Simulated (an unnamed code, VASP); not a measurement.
# Cross-check of B2O3 (glassy B2O3) between VASP and the unnamed code, part 2 of 2

One calculation is typed for both programs; each brings its own data sets. How far apart do they land? Of the first pair: The structure shown is the start of the unnamed-code relaxation below; VASP solves that cell, so the two are compared at the walk's first step.

VASP 6.6.1 and the unnamed code.

So far. Step 3 (VASP: single point, PBE, start cell, pair 1): The run ends at a pressure of -9.79 GPa, with forces up to 3.5 eV/Å.

**4. Differences**

Known differences besides the potentials themselves: fixed occupations in the unnamed code, narrow Gaussian smearing in VASP; the cutoff is 420 eV in the unnamed code and 520 eV in VASP (PREC = Accurate, projectors in real space). Total energies have different zeros and are not compared.

Forces on 8 of the 100 atoms, those with the largest forces and the largest differences (eV/Å; atoms numbered as in POSCAR):

| atom | unnamed code x, y, z | VASP x, y, z |
| --- | --- | --- |
| B1 | -0.421, 1.663, 2.085 | -0.404, 1.623, 2.048 |
| B8 | 1.587, 1.446, 1.275 | 1.561, 1.378, 1.272 |
| B13 | -2.764, 0.981, 2.055 | -2.689, 0.985, 2.000 |
| B18 | 2.176, 1.193, -1.141 | 2.164, 1.136, -1.105 |
| B21 | -0.743, -2.631, -0.840 | -0.748, -2.594, -0.821 |
| B29 | -1.719, -1.997, -0.353 | -1.694, -1.944, -0.300 |
| B34 | 1.355, -2.584, 1.459 | 1.326, -2.531, 1.423 |
| B35 | 1.503, -1.527, -1.627 | 1.510, -1.471, -1.614 |

The forces differ by 21 meV/Å r.m.s., which is 2.4 % of the r.m.s. force of 0.889 eV/Å (both taken over all components).

**5. The unnamed code: relaxation, PBE**

This run makes the geometry at which the two programs are then compared. The cell compared in this pair holds 1150.59 Å³, against 1131.72 Å³ for the pair before.

The structure compared here is the end of the unnamed-code relaxation.

This is the run of step 2 again, met here at its other cell.

**6. VASP: single point, PBE, relaxed cell, pair 2**

The same cell, functional and mesh now go to VASP, with its own data sets.

Input file INCAR:

```
SYSTEM = B2O3
PREC = Accurate
ENCUT = 600
EDIFF = 1E-06
NELM = 120
ISMEAR = 0
SIGMA = 0.01
LREAL = Auto
ALGO = Normal
GGA = PE
NBANDS = 312
LORBIT = 11
LWAVE = .FALSE.
LCHARG = .FALSE.
ISIF = 2
LASPH = .TRUE.
GGA_COMPAT = .FALSE.
EFERMI = MIDGAP
NCORE = 2
```

Input file POSCAR:

```
B2O3
1.0
    9.9806440000      0.2611030000      0.3152470000
    0.2611030000     10.6494700000     -0.1204370000
    0.3152470000     -0.1204370000     10.8436390000
B O
40 60
Direct
    0.5567000000      0.4434600000      0.6760800000
    0.3463700000      0.4387000000      0.8132600000
    0.2998000000      0.9085800000      0.7652400000
    0.2525200000      0.6742300000      0.7847400000
    0.0247400000      0.3694700000      0.6261500000
    0.3470700000      0.8496700000      0.0710000000
    0.5837000000      0.4833600000      0.1967200000
    0.7757800000      0.3948300000      0.5542100000
    0.5007500000      0.6662200000      0.6187000000
    0.9453000000      0.0014800000      0.2661600000
    0.0799900000      0.5861000000      0.1832100000
    0.5662700000      0.7497400000      0.8312100000
    0.7137800000      0.5297100000      0.3862200000
    0.2442700000      0.2563000000      0.5902200000
    0.0374200000      0.6012100000      0.6945600000
    0.8434400000      0.7570700000      0.0298100000
    0.9713400000      0.1610600000      0.1252000000
    0.4978200000      0.6464600000      0.0348400000
    0.9071100000      0.0408200000      0.4984400000
    0.7705600000      0.7547400000      0.4481700000
    0.5311900000      0.9602700000      0.9440500000
    0.0951800000      0.0555100000      0.8455600000
    0.3767800000      0.3762300000      0.4252900000
    0.3093000000      0.7656100000      0.4806700000
    0.6920500000      0.1014800000      0.6580000000
    0.4316000000      0.0796800000      0.6531600000
    0.5520700000      0.0280700000      0.2628800000
    0.3145800000      0.0742100000      0.3184600000
    0.2226300000      0.1966500000      0.1464600000
    0.8728900000      0.7771500000      0.6543800000
[... 64 atom lines left out ...]
    0.3126400000      0.5651900000      0.8228600000
    0.1316200000      0.6825900000      0.7319700000
    0.4749800000      0.2854200000      0.3933000000
    0.7771000000      0.7567500000      0.1451300000
    0.4228800000      0.7354100000      0.5413400000
    0.9892100000      0.5096800000      0.1314600000
```

Input file KPOINTS:

```
Automatic mesh
0
Gamma
1 1 1
0 0 0
```

Potentials, in the order of the species: B and O (PBE family, release 64).

Run with:

```bash
$ mpirun -np 8 vasp_gam
```

Numbers of over 12 decimals in the logs are rounded to 6 here.

The program printed:

```text
[... set-up lines as in an earlier step ...]
 entering main loop
       N       E                     dE             d eps       ncg     rms          rms(c)
DAV:   1     0.475884483537E+04    0.47588E+04   -0.31519E+05   632   0.171E+03
DAV:   2    -0.465264927950E+03   -0.52241E+04   -0.50001E+04   760   0.412E+02
DAV:   3    -0.867011953394E+03   -0.40175E+03   -0.39788E+03   720   0.118E+02
DAV:   4    -0.874774582658E+03   -0.77626E+01   -0.77334E+01   720   0.177E+01
[...]
DAV:  16    -0.799445448356E+03   -0.93630E-05   -0.20974E-04   728   0.386E-02    0.192E-02
DAV:  17    -0.799445443673E+03    0.46830E-05   -0.26780E-05   720   0.147E-02    0.748E-03
DAV:  18    -0.799445443759E+03   -0.86482E-07   -0.42594E-06   632   0.635E-03
   1 F= -.79944544E+03 E0= -.79944544E+03  d E =0.000000E+00
```

OUTCAR, selected parts (step 6):

```text
  FREE ENERGIE OF THE ION-ELECTRON SYSTEM (eV)
  ---------------------------------------------------
  free  energy   TOTEN  =      -799.4454437591 eV

  energy  without entropy=     -799.4454437591  energy(sigma->0) =     -799.44544376
```

The run ends at a pressure of -0.12 GPa, with forces up to 0.10 eV/Å.

**7. Side by side**

What differs besides the data sets and the points named for the pairs above, as far as they apply: the cutoff is 420 eV in the unnamed code and 600 eV in VASP (PREC = Accurate, projectors in real space). Total energies have different zeros and are not compared.

The two programs side by side:

| quantity | unnamed code | VASP | difference |
| --- | --- | --- | --- |
| pressure (GPa) | 0.02 | -0.12 | +0.15 |
| gap on the k mesh (eV) | 5.596 | 5.559 | +0.037 |

Forces on 7 of the 100 atoms, those with the largest forces and the largest differences (eV/Å; atoms numbered as in POSCAR):

| atom | unnamed code x, y, z | VASP x, y, z |
| --- | --- | --- |
| B1 | 0.003, -0.008, -0.002 | 0.028, -0.072, 0.023 |
| B7 | -0.002, 0.001, 0.001 | -0.020, 0.001, -0.074 |
| B8 | 0.003, -0.006, -0.002 | 0.060, -0.065, 0.005 |
| B9 | -0.006, -0.004, -0.008 | 0.006, 0.054, -0.055 |
| B18 | 0.004, 0.007, 0.002 | 0.004, -0.076, 0.017 |
| B19 | 0.009, 0.001, 0.006 | -0.065, 0.037, 0.068 |
| B25 | 0.004, -0.008, 0.000 | 0.063, 0.007, -0.046 |

The forces differ by 23 meV/Å r.m.s., where the r.m.s. force is 0.006 eV/Å in the unnamed code and 0.023 eV/Å in VASP: the atoms lie near their places of rest in the unnamed code, so a percentage would say little (all taken over all components). A gap on the mesh is an upper bound, since the band edges may lie between its points.

**8. Outcome**

```
r.m.s. force difference (single point, PBE, start cell, pair 1)   : 2.4 % of the r.m.s. force
r.m.s. force difference (single point, PBE, relaxed cell, pair 2) : 23 meV/Å
```

**Reading.** The r.m.s. force difference is 23 meV/Å (single point, PBE, relaxed cell, pair 2), beyond the 12 meV/Å picked in this series as the mark of a large difference. What causes the difference of the single point, PBE, relaxed cell, pair 2 pair stays open here. How closely two codes agree says nothing of how well the functional describes the real material.

[Lines on the potential files, build, host, timing and source positions are cut from VASP's logs without a mark.]

[Logs are printed without paths, hosts, clocks, repeated set-up lines and the standing remarks that a program may print on its own settings, such as how far it seeks lower states.]

[Hosts, paths, dates, database ids (printed as entryN), source tags and the programs' standing remarks are cut or masked in the printed files.]

[VASP runs that did not converge can be left out without a line of their own.]
